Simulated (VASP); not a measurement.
# BeReO3 (Pm-3m) in VASP: relaxation of cell and atoms with PBEsol

Aim: the relaxation of cell and atoms of BeReO3 with PBEsol.

All numbers are computed with VASP 6.6.1; they aren't measurements. Logs are shortened: lines on timing, memory, paths and dates and some standing lists are left out, and cuts for length are marked.

## Step 1: The cell of the first run

The structure is cubic, space group Pm-3m (No. 221). Conventional cell: a = 3.090 Å, b = 3.090 Å, c = 3.090 Å, α = 90.00°, β = 90.00°, γ = 90.00°. Within 2.9 Å of Be (site symmetry m-3m) lie 12 O at 2.18 Å and 8 Re at 2.68 Å. Within 2.1 Å of Re (site symmetry m-3m) lie 6 O at 1.54 Å. O (site symmetry 4/mmm) has 2 Re at 1.54 Å within 2.1 Å.

## Step 2: Relaxation of cell and atoms, PBEsol

INCAR

```
SYSTEM = BeReO3
PREC = Accurate
ENCUT = 800
EDIFF = 1E-7
ISMEAR = -1
SIGMA = 0.1
LREAL = .False.
LASPH = .True.
NELM = 300
ALGO = All
ISIF = 3
LWAVE = .False.
LCHARG = .False.
GGA = PS
IBRION = 2
NSW = 80
EDIFFG = -0.01
GGA_COMPAT = .False.
NELMIN = 4
ISEARCH = 1
KPAR = 4
```

KPOINTS

```
regular mesh
0
Gamma
  8 8 8
  0 0 0
```

POSCAR

```
BeReO3
1.0
    3.0900000000      0.0000000000      0.0000000000
    0.0000000000      3.0900000000      0.0000000000
    0.0000000000      0.0000000000      3.0900000000
Be Re O
1 1 3
Direct
    0.0000000000      0.0000000000      0.0000000000
    0.5000000000      0.5000000000      0.5000000000
    0.5000000000      0.5000000000      0.0000000000
    0.0000000000      0.5000000000      0.5000000000
    0.5000000000      0.0000000000      0.5000000000
```

Potentials or basis: VASP PAW PBE potentials, release 64 (Be, Re, O).

Started as:

```
$ cat potpaw_PBE.64/Be/POTCAR potpaw_PBE.64/Re/POTCAR potpaw_PBE.64/O/POTCAR > POTCAR
$ mpirun -np 4 vasp_std > vasp.out
```

OUTCAR:

```text
SYSTEM = BeReO3
   PREC = Accurate
   ENCUT = 800
   EDIFF = 1E-7
   ISMEAR = -1
   LREAL = .False.
   LASPH = .True.
   NELM = 300
   ISIF = 3
   GGA = PS
   IBRION = 2
   NSW = 80
   EDIFFG = -0.01
   NELMIN = 4

 ion  position               nearest neighbor table
   1  0.000  0.000  0.000-   2 2.68   2 2.68   2 2.68   2 2.68   2 2.68   2 2.68   2 2.68   2 2.68

   2  0.500  0.500  0.500-   3 1.54   4 1.54   5 1.54   3 1.54   5 1.54   4 1.54   1 2.68   1 2.68
                             1 2.68   1 2.68   1 2.68   1 2.68   1 2.68   1 2.68
   3  0.500  0.500  0.000-   2 1.54   2 1.54
   4  0.000  0.500  0.500-   2 1.54   2 1.54
   5  0.500  0.000  0.500-   2 1.54   2 1.54

  LATTYP: Found a simple cubic cell.
 ALAT       =     3.0900000000

  Lattice vectors:

 A1 = (   3.0900000000,   0.0000000000,   0.0000000000)
 A2 = (   0.0000000000,   3.0900000000,   0.0000000000)
 A3 = (   0.0000000000,   0.0000000000,   3.0900000000)

Analysis of symmetry for initial positions (statically):
=====================================================================
 Subroutine PRICEL returns:
 Original cell was already a primitive cell.

 Routine SETGRP: Setting up the symmetry group for a
 simple cubic supercell.

 Subroutine GETGRP returns: Found 48 space group operations
 (whereof 48 operations were pure point group operations)
 out of a pool of 48 trial point group operations.

The static configuration has the point symmetry O_h .

Analysis of symmetry for dynamics (positions and initial velocities):
=====================================================================
 Subroutine PRICEL returns:
 Original cell was already a primitive cell.

 Routine SETGRP: Setting up the symmetry group for a
 simple cubic supercell.

 Subroutine GETGRP returns: Found 48 space group operations
 (whereof 48 operations were pure point group operations)
 out of a pool of 48 trial point group operations.

The dynamic configuration has the point symmetry O_h .

 Subroutine INISYM returns: Found 48 space group operations
 (whereof 48 operations are pure point group operations),
 and found     1 'primitive' translations

----------------------------------------------------------------------------------------

                                     Primitive cell

  volume of cell :      29.5036

  direct lattice vectors                    reciprocal lattice vectors
     3.090000000  0.000000000  0.000000000     0.323624595  0.000000000  0.000000000
     0.000000000  3.090000000  0.000000000     0.000000000  0.323624595  0.000000000
     0.000000000  0.000000000  3.090000000     0.000000000  0.000000000  0.323624595

  length of vectors
     3.090000000  3.090000000  3.090000000     0.323624595  0.323624595  0.323624595

  position of ions in fractional coordinates (direct lattice)
     0.000000000  0.000000000  0.000000000
     0.500000000  0.500000000  0.500000000
     0.500000000  0.500000000  0.000000000
     0.000000000  0.500000000  0.500000000
     0.500000000  0.000000000  0.500000000

  ion indices of the primitive-cell ions
   primitive index   ion index
                 1           1
                 2           2
                 3           3
                 4           4
                 5           5

----------------------------------------------------------------------------------------

 KPOINTS: regular mesh

Automatic generation of k-mesh.
 Grid dimensions read from file:
 generate k-points for:    8    8    8

 Generating k-lattice:

  Cartesian coordinates                     Fractional coordinates (reciprocal lattice)
     0.040453074  0.000000000  0.000000000     0.125000000  0.000000000  0.000000000
     0.000000000  0.040453074  0.000000000     0.000000000  0.125000000  0.000000000
     0.000000000  0.000000000  0.040453074     0.000000000  0.000000000  0.125000000

  Length of vectors
     0.040453074  0.040453074  0.040453074

  Shift w.r.t. Gamma in fractional coordinates (k-lattice)
     0.000000000  0.000000000  0.000000000

 Subroutine IBZKPT returns following result:
 ===========================================

 Found     35 irreducible k-points:

 Following reciprocal coordinates:
            Coordinates               Weight
  0.000000  0.000000  0.000000      1.000000
  0.125000  0.000000  0.000000      6.000000
  0.250000  0.000000  0.000000      6.000000
  0.375000  0.000000  0.000000      6.000000
  0.500000  0.000000  0.000000      3.000000
  0.125000  0.125000  0.000000     12.000000
[... 16 lines left out ...]
  0.375000  0.375000  0.125000     24.000000
  0.500000  0.375000  0.125000     24.000000
 [... further k-points ...]
   k-points           NKPTS =     35   k-points in BZ     NKDIM =     35   number of bands    NBANDS=     17
   number of dos      NEDOS =    301   number of ions     NIONS =      5
   total plane-waves  NPLWV =  27000
   dimension x,y,z NGX =    30 NGY =   30 NGZ =   30
   dimension x,y,z NGXF=    60 NGYF=   60 NGZF=   60
   ions per type =               1   1   3
   NGX,Y,Z   is equivalent  to a cutoff of  16.14, 16.14, 16.14 a.u.
   NGXF,Y,Z  is equivalent  to a cutoff of  32.28, 32.28, 32.28 a.u.
 SYSTEM =  BeReO3
   PREC   = accura    normal or accurate (medium, high low for compatibility)
   ISTART =      0    job   : 0-new  1-cont  2-samecut
   ICHARG =      2    charge: 1-file 2-atom 10-const
   ISPIN  =      1    spin polarized calculation?
   LNONCOLLINEAR =      F non collinear calculations
   LSORBIT =      F    spin-orbit coupling
   LASPH  =      T    aspherical Exc in radial PAW
   ENCUT  =  800.0 eV  58.80 Ry    7.67 a.u.   7.13  7.13  7.13*2*pi/ulx,y,z
   NELM   =    300;   NELMIN=  4; NELMDL= -5     # of ELM steps
   EDIFF  = 0.1E-06   stopping-criterion for ELM
   LREAL  =      F    real-space projection
   EDIFFG = -.1E-01   stopping-criterion for IOM
   NSW    =     80    number of steps for IOM
   IBRION =      2    ionic relax: 0-MD 1-quasi-New 2-CG
   NFREE  =      1    steps in history (QN), initial steepest desc. (CG)
   ISIF   =      3    stress and relaxation
   ISYM   =      2    0-nonsym 1-usesym 2-fastsym
   POTIM  = 0.5000    time-step for ionic-motion
   TEBEG  =    0.0;   TEEND  =   0.0 temperature during run
   PSTRESS=    0.0 pullay stress
   NELECT =      27.0000    total number of electrons
   NUPDOWN=      -1.0000    fix difference up-down
   EMIN   =  10.00;   EMAX   =-10.00  energy-range for DOS
   EFERMI =   0.00;   METHOD = LEGACY
   ISMEAR =    -1;   SIGMA  =   0.10  broadening in eV -4-tet -1-fermi 0-gaus
   EFERMI_NEDOS =   21; number of points for ismear=-14 and -15
   IALGO  =     58    algorithm
   IMIX   =      4    mixing-type and parameters
     AMIX     =   0.40;   BMIX     =  1.00
     AMIX_MAG =   1.60;   BMIX_MAG =  1.00
  volume/ion in A,a.u.               =       5.90        39.82
  Fermi-wavevector in a.u.,A,eV,Ry     =   1.589416  3.003561 34.371630  2.526244
  Thomas-Fermi vector in A             =   2.688269
   LORBIT       =      0    0 simple, 1 ext, 2 COOP (PROOUT), +10 PAW based schemes
   GGA     = PS    functional components
   LHFCALC =     F    Hartree Fock is set to
   AEXX    =    0.0000 exact exchange contribution
   IVDW    =     0    specifies the selected vdW correction
   LEPSILON=     F    determine dielectric tensor
   LRPA    =     F    only Hartree local field effects (RPA)
 conjugate gradient relaxation of ions
 non-spin polarized calculation
  energy-cutoff  :      800.00
  volume of cell :       29.50
 maximum number of plane-waves:      1568
 NGX is ok and might be reduce to    30
   NGX = 15   NGY = 15   NGZ = 15

--------------------------------------- Ionic step        1  -------------------------------------------

 number of electron      26.9999999 magnetization

 Free energy of the ion-electron system (eV)
  ---------------------------------------------------
  ext. energy  EPLUGINS =         0.00000000
  ---------------------------------------------------
  free energy    TOTEN  =        -5.91542630 eV

  energy without entropy =       -5.88678979  energy(sigma->0) =       -5.90110804

 E-fermi :  15.1618     XC(G=0): -14.4155

 val. band max:       15.1124642471   @ k =   0.3750   0.3750   0.1250
 cond. band min:      15.2219968129   @ k =   0.2500   0.2500   0.1250
 fundamental gap:      0.1095325658
 Fermi energy:        15.1618021638

 k-point     1 :       0.0000    0.0000    0.0000
  band No.  band energies     occupation
      1     -13.1336      2.00000
      2     -12.0275      2.00000
      3     -12.0275      2.00000
      4       4.0538      2.00000
      5       4.0538      2.00000
      6       4.0538      2.00000
[... 984 lines left out ...]
      3     -21.7068      2.00000
      4      -6.3483      2.00000
      5      -5.8540      1.99999
      6      -5.5259      1.99984
[... 9 lines left out ...]
     16      -4.4554      0.45679
     17      -4.4282      0.34969

 [... further k-points ...]

------------------------ aborting loop EDIFF was not reached (unconverged)  ----------------------------

  FORCE on cell =-STRESS in cart. coord.  units (eV):
  Direction    XX          YY          ZZ          XY          YZ          ZX
  --------------------------------------------------------------------------------------
  -------------------------------------------------------------------------------------
  Total      -92.6223407    -92.6223407    -92.6223407      0.0000000     -0.0000000     -0.0000000
  in kB     -540.7547451   -540.7547451   -540.7547451      0.0000000     -0.0000000     -0.0000000
  external PRESSURE =    -540.7547451 kB  Pullay stress =       0.0000000 kB

 VOLUME and BASIS-vectors are now :
 -----------------------------------------------------------------------------
  energy-cutoff  :      800.00
  volume of cell :      274.43
      direct lattice vectors                 reciprocal lattice vectors
     6.498433291  0.000000000 -0.000000000     0.153883245  0.000000000 -0.000000000
    -0.000000000  6.498433291 -0.000000000    -0.000000000  0.153883245 -0.000000000
     0.000000000  0.000000000  6.498433291     0.000000000  0.000000000  0.153883245
[... 527 lines left out ...]
      3     -15.8133      2.00000
      4      -5.1639      2.00000
      5      -4.7515      2.00000
      6      -3.8922      2.00000
[... 9 lines left out ...]
     16       3.2290      0.00000
     17       4.0910      0.00000

 [... further k-points ...]

[... ionic steps 4 to 7 ...]

--------------------------------------- Ionic step        8  -------------------------------------------

 number of electron      27.0000022 magnetization

 E-fermi :   5.0743     XC(G=0): -11.0089

 val. band max:        5.0598800182   @ k =   0.2500   0.1250   0.0000
 cond. band min:       5.0756351656   @ k =   0.5000   0.2500   0.2500
 fundamental gap:      0.0157551474
 Fermi energy:         5.0742829241
[... 555 lines left out ...]
  energy  without entropy=      -36.1762809436  energy(sigma->0) =      -36.22137958

--------------------------------------- Ionic step       10  -------------------------------------------

 number of electron      27.0000022 magnetization

 Free energy of the ion-electron system (eV)
  ---------------------------------------------------
  ext. energy  EPLUGINS =         0.00000000
  ---------------------------------------------------
  free energy    TOTEN  =       -36.26657003 eV

  energy without entropy =      -36.17619615  energy(sigma->0) =      -36.22138309

 E-fermi :   5.0903     XC(G=0): -11.0153

 val. band max:        5.0759478446   @ k =   0.2500   0.1250   0.0000
 cond. band min:       5.0915515281   @ k =   0.5000   0.2500   0.2500
 fundamental gap:      0.0156036835
 Fermi energy:         5.0903436683

 k-point     1 :       0.0000    0.0000    0.0000
  band No.  band energies     occupation
      1     -16.1035      2.00000
      2     -15.0455      2.00000
      3     -15.0455      2.00000
      4      -1.3072      2.00000
      5      -1.3072      2.00000
      6      -1.3072      2.00000
[... 503 lines left out ...]
  FREE ENERGIE OF THE ION-ELECTRON SYSTEM (eV)
  ---------------------------------------------------
  free  energy   TOTEN  =       -36.2665700302 eV

  energy  without entropy=      -36.1761966607  energy(sigma->0) =      -36.22138335

 reached required accuracy - stopping structural energy minimisation
```

Run time: 10 min. Hardware: 4 MPI ranks of AMD EPYC 7R13 (Zen 3), shared host; peak memory 0.2 GiB.

Results:

| Property | Result |
| --- | --- |
| Free energy | -36.2666 eV |
| Relaxed volume | 11.36 Å³/atom |
| Relaxed cell | a = 3.845 Å, b = 3.845 Å, c = 3.845 Å, α = 90.00°, β = 90.00°, γ = 90.00° |
| Space group after relaxing (to 0.1 Å) | Pm-3m (No. 221) |
| Pressure after relaxing | 0.0 GPa |
| Band gap on the k mesh | zero (an odd number of electrons rules out a gap without spin polarisation) |

Final structure:
```
CELL_PARAMETERS angstrom
3.84454 0.00000 0.00000
0.00000 3.84454 0.00000
0.00000 0.00000 3.84454
ATOMIC_POSITIONS crystal
Be 0.00000 0.00000 0.00000
Re 0.50000 0.50000 0.50000
O 0.50000 0.50000 0.00000
O 0.00000 0.50000 0.50000
O 0.50000 0.00000 0.50000
```

Levels at points of the mesh, in eV from the Fermi level:
```
           k point  band 10  band 11  band 12  band 13  band 14  band 15  band 16  band 17
(0.00, 0.00, 0.00)    -3.91    -3.91    -3.91    -2.43    -2.43    -2.43    -1.94     1.99
(0.50, 0.00, 0.00)    -4.47    -3.89    -3.89    -2.36     0.86     0.86     0.98     1.66
(0.50, 0.50, 0.00)    -5.28    -5.15    -2.91     0.43     0.88     0.88     2.29     3.33
(0.50, 0.50, 0.50)    -2.89    -2.89    -2.89    -0.97     1.73     1.73     1.73     4.59
```

Caveat: the volume moved by over 15 % at a fixed basis, so the end points are rough; the PAW data sets were made with another functional, which shifts forces and pressure a little; spin-orbit coupling is left out, which moves the levels of the heavy elements; an odd number of electrons without spin polarisation forces a metal; a magnetic or distorted state may lie lower.
